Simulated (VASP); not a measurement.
Method: PBEsol GGA, VASP's PBE PAW potentials (set 64) (plane waves; VASP).

Input for VASP

**POSCAR**
```
Si
1
    5.4113951802     0.0000000000     0.0000000000
    0.0000000000     3.8537688080     0.0000000000
    0.0000000000     0.0000000000     3.8497279044
Si
4
Direct
  0.0000000000   1.0000000000   1.0000000000
  0.2500000000   1.0000000000   0.5000000000
  0.5000000000   0.5000000000   0.5000000000
  0.7500000000   0.5000000000   1.0000000000
```

**KPOINTS**
```
Automatic mesh
0
Gamma
4 6 6
0 0 0
```

### INCAR
```
SYSTEM  =  Si
PREC  =  Accurate; ENCUT  =  500; LREAL  =  .False.
LASPH  =  .True.
EDIFF  =  1E-6; NELM  =  100; ALGO  =  Normal
ISMEAR  =  0; SIGMA  =  0.05
GGA  =  PS
IBRION  =  2; NSW  =  30; ISIF  =  3
EDIFFG  =  -0.01
LWAVE  =  .False.; LCHARG  =  .False.
LATTICE_CONSTRAINTS  =  .FALSE. .FALSE. .TRUE.
```

POTCAR, in this order: Si (PBE.64 set). Program: vasp_std.

What VASP printed:

OSZICAR:
```
       N       E                     dE             d eps       ncg     rms          rms(c)
DAV:   1     0.281618971180E+02    0.28162E+02   -0.59545E+03  1152   0.103E+03
DAV:   2    -0.212084674457E+02   -0.49370E+02   -0.45712E+02  1592   0.140E+02
DAV:   3    -0.233807641553E+02   -0.21723E+01   -0.21415E+01  1508   0.279E+01
DAV:   4    -0.234148354861E+02   -0.34071E-01   -0.34031E-01  1400   0.433E+00
DAV:   5    -0.234156689669E+02   -0.83348E-03   -0.83326E-03  1460   0.579E-01    0.701E+00
DAV:   6    -0.231076515459E+02    0.30802E+00   -0.14590E-01  1320   0.212E+00    0.422E+00
DAV:   7    -0.229674409281E+02    0.14021E+00   -0.28233E-01  1312   0.300E+00    0.247E-01
DAV:   8    -0.229685067012E+02   -0.10658E-02   -0.15651E-02  1336   0.850E-01    0.910E-02
DAV:   9    -0.229686327292E+02   -0.12603E-03   -0.51340E-04  1428   0.156E-01    0.782E-02
DAV:  10    -0.229686749470E+02   -0.42218E-04   -0.11927E-04  1352   0.695E-02    0.353E-02
DAV:  11    -0.229686755432E+02   -0.59620E-06   -0.26398E-06  1364   0.119E-02
   1 F= -.22968676E+02 E0= -.22968676E+02  d E =-.229687E+02
       N       E                     dE             d eps       ncg     rms          rms(c)
DAV:   1    -0.229686805333E+02   -0.55863E-05   -0.55584E-04  1356   0.150E-01    0.135E-02
DAV:   2    -0.229686807825E+02   -0.24917E-06   -0.32211E-05  1376   0.408E-02    0.665E-03
DAV:   3    -0.229686788128E+02    0.19697E-05   -0.21529E-06  1040   0.112E-02    0.200E-03
DAV:   4    -0.229686785834E+02    0.22934E-06   -0.10192E-06   748   0.639E-03
   2 F= -.22968679E+02 E0= -.22968679E+02  d E =-.304021E-05
```

OUTCAR:
```
------------------------ aborting loop because EDIFF is reached ----------------------------------------
  FORCE on cell =-STRESS in cart. coord.  units (eV):
  Direction    XX          YY          ZZ          XY          YZ          ZX
  --------------------------------------------------------------------------------------
  Total        0.1267892     -0.0658079     -0.0300592      0.0000000      0.0000000      0.0000000
  in kB        2.5294936     -1.3128922     -0.5996926      0.0000000      0.0000000      0.0000000
  external PRESSURE =       0.2056363 kB  Pullay stress =       0.0000000 kB
  volume of cell :       80.31
      direct lattice vectors                 reciprocal lattice vectors
     5.411395180  0.000000000  0.000000000     0.184795227  0.000000000  0.000000000
     0.000000000  3.853768808  0.000000000     0.000000000  0.259486246  0.000000000
     0.000000000  0.000000000  3.850918621     0.000000000  0.000000000  0.259678300
 POSITION                                       TOTAL-FORCE (eV/Angst)
 -----------------------------------------------------------------------------------
      5.41089      0.00000      0.00000         0.006036      0.000000      0.000000
      1.35335      0.00000      1.92546        -0.006036      0.000000     -0.000000
      2.70520      1.92688      1.92546         0.006036     -0.000000      0.000000
      4.05905      1.92688      3.85092        -0.006036      0.000000     -0.000000
 -----------------------------------------------------------------------------------
    total drift:                                0.000000     -0.000000     -0.000000
  FREE ENERGIE OF THE ION-ELECTRON SYSTEM (eV)
  ---------------------------------------------------
  free  energy   TOTEN  =       -22.9686785834 eV

  energy  without entropy=      -22.9686785834  energy(sigma->0) =      -22.96867858

 reached required accuracy - stopping structural energy minimisation
```
(Selected blocks of OUTCAR.)

CONTCAR:
```
Si
   1.00000000000000
     5.4113951802000004    0.0000000000000000    0.0000000000000000
     0.0000000000000000    3.8537688079999999    0.0000000000000000
     0.0000000000000000    0.0000000000000000    3.8509186205607344
  Si
     4
Direct
     0.9999074954385511    0.0000000000000000    0.0000000000000000
     0.2500925045614489    0.0000000000000000    0.5000000000000000
     0.4999074954385511    0.5000000000000000    0.5000000000000000
     0.7500925045614489    0.5000000000000000    1.0000000000000000
```

OUTCAR:
```
 val. band max:        5.7953819009   @ k =   0.0000   0.0000   0.0000

 cond. band min:       6.2301767345   @ k =   0.2500   0.0000   0.0000


 Fermi energy:         6.0136817673

 k-point     1 :       0.0000    0.0000    0.0000
  band No.  band energies     occupation
      1      -6.2072      2.00000
      2      -2.0296      2.00000
      3      -2.0295      2.00000
      4       2.8574      2.00000
      5       2.8685      2.00000
      6       5.7436      2.00000
      7       5.7547      2.00000
      8       5.7954      2.00000
      9       6.3152      0.00000
     10       6.3282      0.00000
     11       8.2637      0.00000
     12       8.2857      0.00000

 k-point     2 :       0.2500    0.0000    0.0000
  band No.  band energies     occupation
      1      -5.9317      2.00000
      2      -3.7917      2.00000
      3       0.0499      2.00000
      4       3.1054      2.00000
      5       3.1165      2.00000
      6       4.4529      2.00000
      7       4.9242      2.00000
      8       4.9350      2.00000
      9       6.2302      0.00000
     10       7.1663      0.00000
     11       7.6798      0.00000
     12       9.4355      0.00000

 k-point     3 :       0.5000    0.0000    0.0000
  band No.  band energies     occupation
      1      -5.1153      2.00000
      2      -5.1153      2.00000
      3       2.2756      2.00000
      4       2.2756      2.00000
      5       3.8291      2.00000
      6       3.8291      2.00000
      7       3.8401      2.00000
      8       3.8401      2.00000
      9       6.7632      0.00000
     10       6.7632      0.00000
     11       8.7951      0.00000
     12       8.7951      0.00000

 k-point     4 :       0.0000    0.1667    0.0000
  band No.  band energies     occupation
      1      -5.9660      2.00000
      2      -2.1765      2.00000
      3      -1.7687      2.00000
      4       1.8612      2.00000
      5       3.0617      2.00000
      6       4.1567      2.00000
...
```

The compound is Si in a slightly distorted diamond structure. This is a bulk cell without vacuum that models a (110) film: the first two edges are held and the third relaxes. The strain of +0 % and +0 % refers to the held edges, which aren't those of exactly cubic Si: the first is shorter than √2 times the second. In cubic Si the three highest valence levels at Γ would coincide, so their splitting here isn't a property of unstrained Si. The band edges are those on the 4 × 6 × 6 mesh, in the folded zone of this four-atom cell, so the true conduction band minimum can lie between the mesh points. Symmetry was kept, so distortions that lower it aren't found.
